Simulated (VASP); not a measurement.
# K3Pb (Fm-3m) in VASP: single point with PBE

Aim: the single point of K3Pb with PBE.

Program: VASP 6.6.1. These are calculated values, not measurements. Logs are shortened: lines on timing, memory, paths and dates and some standing lists are left out, and cuts for length are marked.

## 1. Starting point

It takes space group Fm-3m (No. 225, cubic). Conventional cell: a = 9.825 Å, b = 9.825 Å, c = 9.825 Å, α = 90.00°, β = 90.00°, γ = 90.00°. Pb (site symmetry m-3m) is surrounded by 8 K at 4.25 Å. K (site symmetry m-3m) has 8 K at 4.25 Å as nearest neighbours. K (site symmetry -43m) has 4 Pb at 4.25 Å and 4 K at 4.25 Å as nearest neighbours.

The cell was built by a generator and needn't be a form met in nature.

## 2. Single point, PBE

Contents of INCAR:

```
PREC = Accurate ; ENCUT = 520
EDIFF = 1E-6 ; ISMEAR = 0
SIGMA = 0.1 ; LREAL = False
LASPH = True ; NELM = 60
ALGO = Normal ; ISIF = 2
LWAVE = False ; LCHARG = True
GGA = PE ; LELF = True
LVHAR = True ; NBANDS = 28
```

Contents of KPOINTS:

```
Automatic mesh
0
Gamma
  4 4 4
```

Contents of POSCAR:

```
K3Pb
1.0
   -4.9126150000      0.0000000000      4.9126150000
    0.0000000000      4.9126150000      4.9126150000
   -4.9126150000      4.9126150000      0.0000000000
Pb K
1 3
Direct
    0.0000000000      0.0000000000      0.0000000000
    0.5000000000      0.5000000000      0.5000000000
    0.7500000000      0.7500000000      0.7500000000
    0.2500000000      0.2500000000      0.2500000000
```

Potentials or basis: VASP PAW PBE potentials, release 64 (Pb_d, K_sv).

Started as:

```console
cat potpaw_PBE.64/Pb_d/POTCAR potpaw_PBE.64/K_sv/POTCAR > POTCAR
mpirun -np 1 vasp_std > vasp.out
```

OUTCAR:

```text
PREC = Accurate
   ENCUT = 520
   EDIFF = 1E-6
   ISMEAR = 0
   LREAL = False
   LASPH = True
   NELM = 60
   ISIF = 2
   GGA = PE

 ion  position               nearest neighbor table
   1  0.000  0.000  0.000-
   2  0.500  0.500  0.500-
   3  0.750  0.750  0.750-
   4  0.250  0.250  0.250-

  LATTYP: Found a face centered cubic cell.
 ALAT       =     9.8252300000

  Lattice vectors:

 A1 = (  -4.9126150000,   0.0000000000,   4.9126150000)
 A2 = (   0.0000000000,   4.9126150000,   4.9126150000)
 A3 = (  -4.9126150000,   4.9126150000,   0.0000000000)

Analysis of symmetry for initial positions (statically):
=====================================================================
 Subroutine PRICEL returns:
 Original cell was already a primitive cell.

 Routine SETGRP: Setting up the symmetry group for a
 face centered cubic supercell.

 Subroutine GETGRP returns: Found 48 space group operations
 (whereof 48 operations were pure point group operations)
 out of a pool of 48 trial point group operations.

The static configuration has the point symmetry O_h .

Analysis of symmetry for dynamics (positions and initial velocities):
=====================================================================
 Subroutine PRICEL returns:
 Original cell was already a primitive cell.

 Routine SETGRP: Setting up the symmetry group for a
 face centered cubic supercell.

 Subroutine GETGRP returns: Found 48 space group operations
 (whereof 48 operations were pure point group operations)
 out of a pool of 48 trial point group operations.

The dynamic configuration has the point symmetry O_h .

 Subroutine INISYM returns: Found 48 space group operations
 (whereof 48 operations are pure point group operations),
 and found     1 'primitive' translations

----------------------------------------------------------------------------------------

                                     Primitive cell

  volume of cell :     237.1200

  direct lattice vectors                    reciprocal lattice vectors
    -4.912615000  0.000000000  4.912615000    -0.101778788 -0.101778788  0.101778788
     0.000000000  4.912615000  4.912615000     0.101778788  0.101778788  0.101778788
    -4.912615000  4.912615000  0.000000000    -0.101778788  0.101778788 -0.101778788

  length of vectors
[... 68 lines left out ...]
   NELM   =     60;   NELMIN=  2; NELMDL= -5     # of ELM steps
   EDIFF  = 0.1E-05   stopping-criterion for ELM
   LREAL  =      F    real-space projection
   EDIFFG = 0.1E-04   stopping-criterion for IOM
   NSW    =      0    number of steps for IOM
   IBRION =     -1    ionic relax: 0-MD 1-quasi-New 2-CG
   NFREE  =      0    steps in history (QN), initial steepest desc. (CG)
   ISIF   =      2    stress and relaxation
   ISYM   =      2    0-nonsym 1-usesym 2-fastsym
   POTIM  = 0.5000    time-step for ionic-motion
   TEBEG  =    0.0;   TEEND  =   0.0 temperature during run
   PSTRESS=    0.0 pullay stress
   NELECT =      41.0000    total number of electrons
   NUPDOWN=      -1.0000    fix difference up-down
   EMIN   =  10.00;   EMAX   =-10.00  energy-range for DOS
   EFERMI =   0.00;   METHOD = LEGACY
   ISMEAR =     0;   SIGMA  =   0.10  broadening in eV -4-tet -1-fermi 0-gaus
   EFERMI_NEDOS =   21; number of points for ismear=-14 and -15
   IALGO  =     38    algorithm
   IMIX   =      4    mixing-type and parameters
     AMIX     =   0.40;   BMIX     =  1.00
     AMIX_MAG =   1.60;   BMIX_MAG =  1.00
  volume/ion in A,a.u.               =      59.28       400.04
  Fermi-wavevector in a.u.,A,eV,Ry     =   0.912039  1.723504 11.317531  0.831815
  Thomas-Fermi vector in A             =   2.036388
   LORBIT       =      0    0 simple, 1 ext, 2 COOP (PROOUT), +10 PAW based schemes
   GGA     = PE    functional components
   LHFCALC =     F    Hartree Fock is set to
   AEXX    =    0.0000 exact exchange contribution
   IVDW    =     0    specifies the selected vdW correction
   LEPSILON=     F    determine dielectric tensor
   LRPA    =     F    only Hartree local field effects (RPA)
 non-spin polarized calculation
 Gauss-broadening in eV      SIGMA  =   0.10
  energy-cutoff  :      520.00
  volume of cell :      237.12
 maximum number of plane-waves:      6407
 NGX is ok and might be reduce to    54
   NGX = 25   NGY = 25   NGZ = 25

 number of electron      41.0000003 magnetization

 Free energy of the ion-electron system (eV)
  ---------------------------------------------------
  ext. energy  EPLUGINS =         0.00000000
  ---------------------------------------------------
  free energy    TOTEN  =        -6.62214015 eV

  energy without entropy =       -6.57323446  energy(sigma->0) =       -6.59768730

 E-fermi :   0.4158     XC(G=0):  -6.4063

 val. band max:        0.3804896070   @ k =   0.2500   0.2500   0.0000
 cond. band min:       0.4208904766   @ k =  -0.2500   0.2500   0.0000
 fundamental gap:      0.0404008696
 Fermi energy:         0.4158053998

 k-point     1 :       0.0000    0.0000    0.0000
  band No.  band energies     occupation
      1     -31.7337      2.00000
      2     -31.1577      2.00000
      3     -31.1558      2.00000
      4     -15.9305      2.00000
      5     -15.9305      2.00000
      6     -15.9305      2.00000
[... 237 lines left out ...]
     27       3.8368      0.00000
     28       3.8368      0.00000

------------------------ aborting loop because EDIFF is reached ----------------------------------------

  FORCE on cell =-STRESS in cart. coord.  units (eV):
  Direction    XX          YY          ZZ          XY          YZ          ZX
  --------------------------------------------------------------------------------------
  -------------------------------------------------------------------------------------
  Total       -1.8597579     -1.8597579     -1.8597579     -0.0000000      0.0000000      0.0000000
  in kB      -12.5660507    -12.5660507    -12.5660507     -0.0000000      0.0000000      0.0000000
  external PRESSURE =     -12.5660507 kB  Pullay stress =       0.0000000 kB

 VOLUME and BASIS-vectors are now :
 -----------------------------------------------------------------------------
  energy-cutoff  :      520.00
  volume of cell :      237.12
      direct lattice vectors                 reciprocal lattice vectors
    -4.912615000  0.000000000  4.912615000    -0.101778788 -0.101778788  0.101778788
     0.000000000  4.912615000  4.912615000     0.101778788  0.101778788  0.101778788
    -4.912615000  4.912615000  0.000000000    -0.101778788  0.101778788 -0.101778788

 POSITION                                       TOTAL-FORCE (eV/Angst)
 -----------------------------------------------------------------------------------
      0.00000      0.00000      0.00000         0.000000      0.000000     -0.000000
     -4.91261      4.91261      4.91261         0.000000      0.000000     -0.000000
     -7.36892      7.36892      7.36892        -0.000000     -0.000000     -0.000000
     -2.45631      2.45631      2.45631        -0.000000      0.000000      0.000000
 -----------------------------------------------------------------------------------
    total drift:                               -0.000000      0.000000      0.000000

  FREE ENERGIE OF THE ION-ELECTRON SYSTEM (eV)
  ---------------------------------------------------
  free  energy   TOTEN  =        -6.6221401477 eV

  energy  without entropy=       -6.5732344577  energy(sigma->0) =       -6.59768730
```

OSZICAR:

```text
N       E                     dE             d eps       ncg     rms          rms(c)
DAV:   1     0.361490634371E+03    0.36149E+03   -0.17806E+04   448   0.123E+03
DAV:   2     0.239702178893E+02   -0.33752E+03   -0.33198E+03   464   0.377E+02
DAV:   3    -0.549797890852E+01   -0.29468E+02   -0.29230E+02   664   0.109E+02
DAV:   4    -0.686534181590E+01   -0.13674E+01   -0.13544E+01   680   0.209E+01
DAV:   5    -0.696665413814E+01   -0.10131E+00   -0.10130E+00   764   0.347E+00    0.346E+00
DAV:   6    -0.667638336025E+01    0.29027E+00   -0.59947E-01   528   0.186E+00    0.253E+00
DAV:   7    -0.661810595907E+01    0.58277E-01   -0.33015E-01   624   0.174E+00    0.134E+00
DAV:   8    -0.662229184994E+01   -0.41859E-02   -0.55949E-02   596   0.127E+00    0.233E-01
DAV:   9    -0.662191776575E+01    0.37408E-03   -0.43774E-03   652   0.421E-01    0.105E-01
DAV:  10    -0.662213458270E+01   -0.21682E-03   -0.58928E-04   560   0.127E-01    0.431E-02
DAV:  11    -0.662213981587E+01   -0.52332E-05   -0.78487E-05   628   0.488E-02    0.231E-02
DAV:  12    -0.662214034092E+01   -0.52505E-06   -0.13047E-05   492   0.185E-02    0.296E-03
DAV:  13    -0.662214014774E+01    0.19318E-06   -0.15405E-06   432   0.679E-03
   1 F= -.66221401E+01 E0= -.65976873E+01  d E =-.489057E-01
```

stdout:

```text
POSCAR found type information on POSCAR PbK
 POSCAR found :  2 types and       4 ions
 scaLAPACK will be used
 LDA part: xc-table for (Slater+PW92), standard interpolation
 POSCAR, INCAR and KPOINTS ok, starting setup
 FFT: planning ... GRIDC
 FFT: planning ... GRID_SOFT
 FFT: planning ... GRID
 WAVECAR not read
 entering main loop
```

Wall time 70 s (1 thread of Intel Xeon Platinum 8375C at 2.90GHz (Ice Lake), shared host); peak memory 0.39 GiB.

Results:

- Free energy: -6.6221 eV
- Pressure: -1.3 GPa
- Band gap on the k mesh: none (metal or under the smearing width)

Levels at points of the mesh, in eV from the Fermi level:
| k point | band 16 | band 17 | band 18 | band 19 | band 20 | band 21 | band 22 | band 23 | band 24 | band 25 |
| --- | --- | --- | --- | --- | --- | --- | --- | --- | --- | --- |
| (0.00, 0.00, 0.00) | -15.05 | -15.05 | -7.56 | -0.69 | 0.12 | 0.12 | 0.12 | 2.44 | 2.44 | 2.47 |
| (0.50, 0.00, 0.00) | -15.05 | -15.05 | -7.52 | -1.27 | 0.01 | 0.01 | 0.77 | 2.22 | 2.22 | 2.23 |
| (0.50, 0.50, 0.00) | -15.04 | -15.04 | -7.51 | -1.05 | -0.16 | -0.16 | 0.43 | 1.29 | 2.90 | 3.42 |
